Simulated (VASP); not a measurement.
## Na2Te (space group Fm-3m): computed properties

Method: LDA (Ceperley-Alder, Perdew-Zunger), VASP's LDA PAW potentials (set 64) (plane waves; VASP).

For Na2Te, the space group is Fm-3m (225) and the cell comes out as a = b = c = 7.1105 Å, α = β = γ = 90.00°. The volume per atom is 29.96 Å³/atom. The band gap (over mesh and band path) is 2.07 eV, the smallest direct gap (over mesh and band path) is 2.07 eV and the band-edge character without spin-orbit coupling is direct, Γ to Γ. The band gap with spin-orbit coupling comes out as 1.83 eV. The density is 3.21 g/cm³ and the optical Γ-point spectrum is 147 (×3), 164 (×3) cm⁻¹.

```yaml
crystal:
  lattice:
    - [0.00000, 3.55524, 3.55524]
    - [3.55524, 0.00000, 3.55524]
    - [3.55524, 3.55524, 0.00000]
  atoms:
    - { symbol: Na, position: [0.25000, 0.25000, 0.25000] }
    - { symbol: Na, position: [0.75000, 0.75000, 0.75000] }
    - { symbol: Te, position: [0.00000, 0.00000, 0.00000] }
```

Unless said otherwise, spin-orbit coupling is left out, though it shifts the bands of the heavy elements here.

The structure comes from a computed database's Na2Te entry (Fm-3m); how it stands against other phases isn't given here. It was relaxed first, which changed the volume by -6 %. Symmetry was kept, so distortions that lower it aren't found.
